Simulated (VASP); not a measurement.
All values below come from LDA (Ceperley-Alder, Perdew-Zunger), VASP's LDA PAW potentials (set 64) (plane waves; VASP 6.6.1).

The input files of a VASP run:

INCAR:
```
ALGO = Normal
EDIFF = 1E-6
EDIFFG = -0.1
ENCUT = 300
IBRION = 2
ISIF = 2
ISMEAR = -1
ISPIN = 2
LASPH = T
LCHARG = F
LMAXMIX = 4
LORBIT = 11
LREAL = F
LWAVE = F
MAGMOM = 4*4.0 4*0.0
NELM = 100
NSW = 50
PREC = Accurate
SIGMA = 0.1
SYSTEM = MnAs
```

### KPOINTS
```
Automatic mesh
0
Gamma
4 4 2
0 0 0
```

File POSCAR:
```
MnAs
1.0
  3.4868740000   0.0000000000   0.0000000000
 -1.7434370000   3.0197210000   0.0000000000
  0.0000000000   0.0000000000  11.7634110000
Mn As
4 4
Cartesian
 -0.0700024824   2.0525104031   1.4184556252
  1.7746218576   1.0154566793   7.4184422228
  1.7173935381   1.0197960184  10.2635408073
  0.0248056216   1.9512833158   4.3964572271
  0.0356585170   0.0672582458  -0.0199272182
  0.0045294493  -0.0528390781   5.9207012075
 -0.0058021583   1.9543151157   8.7974786577
  1.7491066571   1.0513762606   2.9767899706
```

POTCAR, in this order: Mn_pv As (LDA.64 set). Program: vasp_std.

Output of the run:

File OUTCAR:
```
 ion  position               nearest neighbor table
   1  0.320  0.680  0.121-   5 2.41   5 2.45   8 2.49   8 2.55   5 2.56   8 2.60   4 2.98
   2  0.677  0.336  0.631-   7 2.39   7 2.44   6 2.46   7 2.50   6 2.52   6 2.55   3 2.85
   3  0.661  0.338  0.872-   5 2.43   7 2.45   7 2.48   5 2.52   5 2.54   7 2.55   2 2.85
   4  0.330  0.646  0.374-   8 2.41   8 2.44   6 2.51   6 2.52   6 2.54   8 2.55   1 2.98
   5  0.021  0.022  0.998-   1 2.41   3 2.43   1 2.45   3 2.52   3 2.54   1 2.56
   6  0.993  0.983  0.503-   2 2.46   4 2.51   2 2.52   4 2.52   4 2.54   2 2.55
   7  0.322  0.647  0.748-   2 2.39   2 2.44   3 2.45   3 2.48   2 2.50   3 2.55
   8  0.676  0.348  0.253-   4 2.41   4 2.44   1 2.49   1 2.55   4 2.55   1 2.60
  LATTYP: Found a hexagonal cell.
 ALAT       =     3.4868740000
 C/A-ratio  =     3.3736266352
 Subroutine PRICEL returns:
 Original cell was already a primitive cell.
 Subroutine GETGRP returns: Found  1 space group operations
The static configuration has the point symmetry C_1 .
The dynamic configuration has the point symmetry C_1 .
The overall configuration has the point symmetry C_1 .
 Subroutine INISYM returns: Found  1 space group operations
 Subroutine IBZKPT returns following result:
 Found     20 irreducible k-points:

 Following reciprocal coordinates:
            Coordinates               Weight
  0.000000  0.000000  0.000000      1.000000
  0.250000  0.000000  0.000000      2.000000
  0.000000  0.250000  0.000000      2.000000
 -0.250000  0.250000  0.000000      2.000000
  0.500000  0.000000  0.000000      1.000000
  0.000000  0.500000  0.000000      1.000000
  0.500000  0.500000  0.000000      1.000000
  0.250000  0.250000  0.000000      2.000000
 -0.250000  0.500000  0.000000      2.000000
  0.500000  0.250000  0.000000      2.000000
  0.000000  0.000000  0.500000      1.000000
  0.250000  0.000000  0.500000      2.000000
  0.000000  0.250000  0.500000      2.000000
 -0.250000  0.250000  0.500000      2.000000
  0.500000  0.000000  0.500000      1.000000
  0.000000  0.500000  0.500000      1.000000
...
```

OSZICAR:
```
       N       E                     dE             d eps       ncg     rms          rms(c)
DAV:   1     0.633816594620E+03    0.63382E+03   -0.29302E+04  4656   0.111E+03
DAV:   2    -0.125418042465E+02   -0.64636E+03   -0.61124E+03  4316   0.364E+02
DAV:   3    -0.651550807826E+02   -0.52613E+02   -0.50350E+02  4698   0.112E+02
DAV:   4    -0.668757740952E+02   -0.17207E+01   -0.17057E+01  4462   0.184E+01
DAV:   5    -0.668964390067E+02   -0.20665E-01   -0.20647E-01  4625   0.234E+00    0.275E+01
DAV:   6    -0.681374684117E+02   -0.12410E+01   -0.70325E+01  4461   0.611E+01    0.299E+01
DAV:   7    -0.623387676168E+02    0.57987E+01   -0.35470E+01  4331   0.487E+01    0.162E+01
DAV:   8    -0.649130317520E+02   -0.25743E+01   -0.18514E+01  5211   0.310E+01    0.290E+01
DAV:   9    -0.615087334187E+02    0.34043E+01   -0.66828E+00  5187   0.174E+01    0.753E+00
DAV:  10    -0.621337115732E+02   -0.62498E+00   -0.23648E+00  5049   0.129E+01    0.929E+00
DAV:  11    -0.617006558175E+02    0.43306E+00   -0.14491E+00  5032   0.102E+01    0.403E+00
DAV:  12    -0.618390436241E+02   -0.13839E+00   -0.41028E-01  4984   0.433E+00    0.411E+00
DAV:  13    -0.617831584760E+02    0.55885E-01   -0.31242E-01  4977   0.419E+00    0.160E+00
DAV:  14    -0.617860711833E+02   -0.29127E-02   -0.36040E-02  4747   0.138E+00    0.589E-01
DAV:  15    -0.617876093053E+02   -0.15381E-02   -0.63705E-03  4456   0.550E-01    0.383E-01
DAV:  16    -0.617880243184E+02   -0.41501E-03   -0.10512E-03  4918   0.217E-01    0.213E-01
DAV:  17    -0.617882737461E+02   -0.24943E-03   -0.33700E-04  4881   0.127E-01    0.151E-01
DAV:  18    -0.617883652565E+02   -0.91510E-04   -0.15476E-04  5122   0.115E-01    0.526E-02
DAV:  19    -0.617883928922E+02   -0.27636E-04   -0.38628E-05  4812   0.400E-02    0.325E-02
DAV:  20    -0.617884041183E+02   -0.11226E-04   -0.17466E-05  4654   0.305E-02    0.127E-02
DAV:  21    -0.617884062573E+02   -0.21390E-05   -0.33100E-06  3408   0.151E-02    0.745E-03
DAV:  22    -0.617884063771E+02   -0.11982E-06   -0.80944E-07  2277   0.797E-03
   1 F= -.61788406E+02 E0= -.61663747E+02  d E =-.617884E+02  mag=    10.4204
       N       E                     dE             d eps       ncg     rms          rms(c)
DAV:   1    -0.615509003453E+02    0.23751E+00   -0.11970E+01  5496   0.680E+01    0.237E+00
DAV:   2    -0.618658926941E+02   -0.31499E+00   -0.29183E+00  4256   0.983E+00    0.199E+00
DAV:   3    -0.619435117715E+02   -0.77619E-01   -0.53477E-01  5035   0.623E+00    0.390E+00
DAV:   4    -0.618607330633E+02    0.82779E-01   -0.24774E-01  5060   0.364E+00    0.643E-01
DAV:   5    -0.618613311357E+02   -0.59807E-03   -0.11692E-02  5064   0.109E+00    0.646E-01
DAV:   6    -0.618599132254E+02    0.14179E-02   -0.44786E-03  4993   0.714E-01    0.407E-01
DAV:   7    -0.618608800656E+02   -0.96684E-03   -0.66327E-03  5213   0.652E-01    0.574E-01
DAV:   8    -0.618593185768E+02    0.15615E-02   -0.63030E-03  5167   0.702E-01    0.176E-01
DAV:   9    -0.618592729931E+02    0.45584E-04   -0.69027E-04  5025   0.208E-01    0.561E-02
DAV:  10    -0.618592802339E+02   -0.72408E-05   -0.85417E-05  4391   0.715E-02    0.260E-02
DAV:  11    -0.618592869666E+02   -0.67327E-05   -0.76875E-06  4433   0.208E-02    0.128E-02
DAV:  12    -0.618592885387E+02   -0.15722E-05   -0.32057E-06  3322   0.165E-02    0.937E-03
DAV:  13    -0.618592890255E+02   -0.48681E-06   -0.16058E-06  2340   0.104E-02
   2 F= -.61859289E+02 E0= -.61735079E+02  d E =-.708826E-01  mag=    10.4779
       N       E                     dE             d eps       ncg     rms          rms(c)
DAV:   1    -0.614878715086E+02    0.37142E+00   -0.14867E+01  5480   0.760E+01    0.274E+00
DAV:   2    -0.618944321723E+02   -0.40656E+00   -0.37805E+00  4143   0.113E+01    0.228E+00
DAV:   3    -0.619980555265E+02   -0.10362E+00   -0.69412E-01  5039   0.696E+00    0.447E+00
DAV:   4    -0.618895206875E+02    0.10853E+00   -0.29033E-01  5061   0.410E+00    0.743E-01
DAV:   5    -0.618905219881E+02   -0.10013E-02   -0.16641E-02  5034   0.124E+00    0.766E-01
DAV:   6    -0.618885404545E+02    0.19815E-02   -0.68214E-03  4955   0.774E-01    0.481E-01
DAV:   7    -0.618895534424E+02   -0.10130E-02   -0.70983E-03  5242   0.762E-01    0.626E-01
DAV:   8    -0.618877470554E+02    0.18064E-02   -0.63014E-03  5159   0.752E-01    0.204E-01
DAV:   9    -0.618876948866E+02    0.52169E-04   -0.86245E-04  5114   0.242E-01    0.680E-02
DAV:  10    -0.618877013124E+02   -0.64258E-05   -0.12145E-04  4396   0.891E-02    0.300E-02
DAV:  11    -0.618877097509E+02   -0.84385E-05   -0.12298E-05  4669   0.263E-02    0.149E-02
DAV:  12    -0.618877116425E+02   -0.18916E-05   -0.53053E-06  3754   0.228E-02    0.112E-02
DAV:  13    -0.618877121885E+02   -0.54596E-06   -0.24317E-06  2425   0.140E-02
   3 F= -.61887712E+02 E0= -.61763635E+02  d E =-.993058E-01  mag=    10.4989
       N       E                     dE             d eps       ncg     rms          rms(c)
DAV:   1    -0.618871243329E+02    0.58731E-03   -0.23192E-02  5537   0.303E+00    0.107E-01
DAV:   2    -0.618877648229E+02   -0.64049E-03   -0.59887E-03  4230   0.460E-01    0.849E-02
DAV:   3    -0.618879369113E+02   -0.17209E-03   -0.12166E-03  5006   0.374E-01    0.179E-01
DAV:   4    -0.618877586943E+02    0.17822E-03   -0.57558E-04  5005   0.255E-01    0.233E-02
DAV:   5    -0.618877603648E+02   -0.16705E-05   -0.19115E-05  5077   0.366E-02    0.231E-02
DAV:   6    -0.618877594378E+02    0.92702E-06   -0.62379E-06  3969   0.319E-02
   4 F= -.61887759E+02 E0= -.61763684E+02  d E =-.993531E-01  mag=    10.4987
       N       E                     dE             d eps       ncg     rms          rms(c)
DAV:   1    -0.618583284638E+02    0.29432E-01   -0.12761E+00  5520   0.215E+01    0.807E-01
DAV:   2    -0.618948391618E+02   -0.36511E-01   -0.33240E-01  4188   0.312E+00    0.848E-01
DAV:   3    -0.619038205924E+02   -0.89814E-02   -0.10006E-01  5073   0.239E+00    0.145E+00
DAV:   4    -0.618929841585E+02    0.10836E-01   -0.38839E-02  5103   0.128E+00    0.202E-01
DAV:   5    -0.618929981178E+02   -0.13959E-04   -0.68655E-04  5232   0.315E-01    0.179E-01
DAV:   6    -0.618929257034E+02    0.72414E-04   -0.21007E-04  4732   0.192E-01    0.133E-01
DAV:   7    -0.618929535364E+02   -0.27833E-04   -0.35229E-04  5348   0.231E-01    0.145E-01
DAV:   8    -0.618928632732E+02    0.90263E-04   -0.54239E-04  5257   0.257E-01    0.654E-02
DAV:   9    -0.618928480986E+02    0.15175E-04   -0.73373E-05  5291   0.862E-02    0.153E-02
DAV:  10    -0.618928478444E+02    0.25415E-06   -0.89558E-06  4292   0.224E-02
   5 F= -.61892848E+02 E0= -.61768771E+02  d E =-.508841E-02  mag=    10.4981
       N       E                     dE             d eps       ncg     rms          rms(c)
DAV:   1    -0.615805251453E+02    0.31232E+00   -0.11516E+01  5507   0.646E+01    0.252E+00
DAV:   2    -0.619013804404E+02   -0.32086E+00   -0.30045E+00  4148   0.902E+00    0.186E+00
DAV:   3    -0.619925068430E+02   -0.91126E-01   -0.66912E-01  5055   0.575E+00    0.422E+00
DAV:   4    -0.619008514081E+02    0.91655E-01   -0.31593E-01  5033   0.356E+00    0.605E-01
DAV:   5    -0.619017405418E+02   -0.88913E-03   -0.81150E-03  5170   0.981E-01    0.638E-01
DAV:   6    -0.619005370979E+02    0.12034E-02   -0.29720E-03  4916   0.644E-01    0.412E-01
DAV:   7    -0.619003021397E+02    0.23496E-03   -0.11981E-03  5309   0.425E-01    0.309E-01
DAV:   8    -0.619006254636E+02   -0.32332E-03   -0.51513E-03  5176   0.721E-01    0.368E-01
DAV:   9    -0.618999427392E+02    0.68272E-03   -0.23931E-03  5335   0.444E-01    0.632E-02
DAV:  10    -0.618999384141E+02    0.43251E-05   -0.12853E-04  4317   0.789E-02    0.183E-02
DAV:  11    -0.618999390358E+02   -0.62167E-06   -0.79041E-06  4309   0.187E-02
   6 F= -.61899939E+02 E0= -.61775902E+02  d E =-.121796E-01  mag=    10.4927
```

File OUTCAR:
```
------------------------ aborting loop because EDIFF is reached ----------------------------------------
  FORCE on cell =-STRESS in cart. coord.  units (eV):
  Direction    XX          YY          ZZ          XY          YZ          ZX
  --------------------------------------------------------------------------------------
  Total       -5.6107157     -5.8088639     -8.1677768     -0.0205922     -0.0342107      0.0118976
  in kB      -72.5759114    -75.1390051   -105.6520916     -0.2663649     -0.4425235      0.1538985
  external PRESSURE =     -84.4556693 kB  Pullay stress =       0.0000000 kB
  volume of cell :      123.86
      direct lattice vectors                 reciprocal lattice vectors
     3.486874000  0.000000000  0.000000000     0.286789830  0.165578211  0.000000000
    -1.743437000  3.019721000  0.000000000     0.000000000  0.331156421  0.000000000
     0.000000000  0.000000000 11.763411000     0.000000000  0.000000000  0.085009357
 POSITION                                       TOTAL-FORCE (eV/Angst)
 -----------------------------------------------------------------------------------
     -0.00026      2.02538      1.49526        -0.042062     -0.001254      0.004612
      1.75111      0.99007      7.39410        -0.022794      0.024044     -0.008839
      1.74476      1.01917     10.24969        -0.029320     -0.080230      0.039297
      0.00091      2.00711      4.38621        -0.008661      0.041395     -0.017001
      3.47587      0.01012     11.74847         0.056480     -0.002232      0.037562
      1.75219      3.00364      5.89636        -0.035100      0.041604     -0.034495
     -0.00043      2.00387      8.82722         0.030029      0.054905     -0.034602
      1.73647      1.01952      2.93803         0.051428     -0.078233      0.013467
 -----------------------------------------------------------------------------------
    total drift:                               -0.000826     -0.000651      0.001229
  FREE ENERGIE OF THE ION-ELECTRON SYSTEM (eV)
  ---------------------------------------------------
  free  energy   TOTEN  =       -61.8999390358 eV

  energy  without entropy=      -61.6518647113  energy(sigma->0) =      -61.77590187

 total charge

# of ion       s       p       d       tot
------------------------------------------
    1        0.291   6.247   5.172  11.710
    2        0.293   6.252   5.179  11.724
    3        0.294   6.253   5.183  11.730
    4        0.290   6.247   5.171  11.708
    5        1.222   1.556   0.058   2.836
    6        1.222   1.557   0.058   2.836
    7        1.224   1.557   0.074   2.855
    8        1.226   1.551   0.071   2.848
--------------------------------------------------
tot          6.063  31.218  20.966  58.248

 magnetization (x)

# of ion       s       p       d       tot
------------------------------------------
    1        0.036   0.016   2.597   2.649
    2        0.036   0.016   2.560   2.612
    3        0.036   0.016   2.542   2.594
    4        0.036   0.016   2.608   2.660
    5        0.003  -0.059   0.007  -0.049
    6        0.003  -0.059   0.007  -0.050
    7        0.003  -0.111   0.006  -0.102
    8        0.004  -0.111   0.006  -0.101
--------------------------------------------------
tot          0.156  -0.276  10.334  10.213

 reached required accuracy - stopping structural energy minimisation
```
(Selected blocks of OUTCAR.)

### CONTCAR
```
MnAs
   1.00000000000000
     3.4868739999999998    0.0000000000000000    0.0000000000000000
    -1.7434369999999999    3.0197210000000001    0.0000000000000000
     0.0000000000000000    0.0000000000000000   11.7634109999999996
  Mn              As
     4     4
Direct
     0.3352835813080006    0.6707181965363103    0.1271113822059721
     0.6661338333221137    0.3278692430437674    0.6285679048244375
     0.6691338378025838    0.3375059646461846    0.8713193376757357
     0.3325951783981839    0.6646667962165268    0.3728690997024141
     0.9985192142343250    0.0033501484363821    0.9987301621290403
     0.9998477417392327    0.9946737748400359    0.5012460459116518
     0.3316732692881278    0.6635939719117067    0.7503959602210517
     0.6668123439074346    0.3376199043690912    0.2497601073296968
```

**OUTCAR**
```
 val. band max:        7.6385042782   @ k =   0.2500   0.0000   0.0000

 cond. band min:       7.6399585288   @ k =  -0.2500   0.2500   0.0000


 Fermi energy:         7.6393546413

 spin component 1

 k-point     1 :       0.0000    0.0000    0.0000
  band No.  band energies     occupation
      1     -41.2780      1.00000
      2     -41.2751      1.00000
      3     -41.2690      1.00000
      4     -41.2685      1.00000
      5     -41.2514      1.00000
      6     -41.2490      1.00000
      7     -41.2412      1.00000
      8     -41.2380      1.00000
      9     -41.2367      1.00000
     10     -41.2020      1.00000
     11     -41.1910      1.00000
     12     -41.1493      1.00000
     13      -6.1063      1.00000
     14      -5.2684      1.00000
     15      -5.1392      1.00000
     16      -3.7158      1.00000
     17       0.6037      1.00000
     18       3.2732      1.00000
     19       3.3053      1.00000
     20       3.8241      1.00000
     21       3.8358      1.00000
     22       4.3588      1.00000
     23       4.3726      1.00000
     24       4.5718      1.00000
     25       4.5751      1.00000
     26       4.7416      1.00000
     27       5.2751      1.00000
     28       5.2763      1.00000
     29       5.3256      1.00000
     30       5.3271      1.00000
     31       5.5452      1.00000
     32       5.5488      1.00000
     33       5.8177      1.00000
     34       5.8204      1.00000
     35       6.0285      1.00000
     36       6.0329      1.00000
     37       6.2911      1.00000
     38       6.8692      0.99955
     39       7.2079      0.98680
     40       8.5686      0.00009
     41       8.9143      0.00000
     42       8.9414      0.00000
     43      10.3125      0.00000
     44      10.3176      0.00000
     45      10.3742      0.00000
     46      10.3757      0.00000
     47      11.4645      0.00000
     48      11.4952      0.00000
     49      12.5719      0.00000
...
```

At this cut-off the stress carries a Pulay error, which pulls relaxed volumes low. The moments were started parallel, and other spin orders were not tried in this run.

The structure was generated: MnAs was put into an ordered model structure, which need not be its known phase. This run relaxes the ions in a fixed cell. The k-mesh is coarse (spacing up to 0.52 per Å, 2π included), so the numbers may not be converged in it. The run is one of a series of settings (EDIFFG = -0.1, IBRION = 2, NSW = 50 against the base run), some of them coarse on purpose.
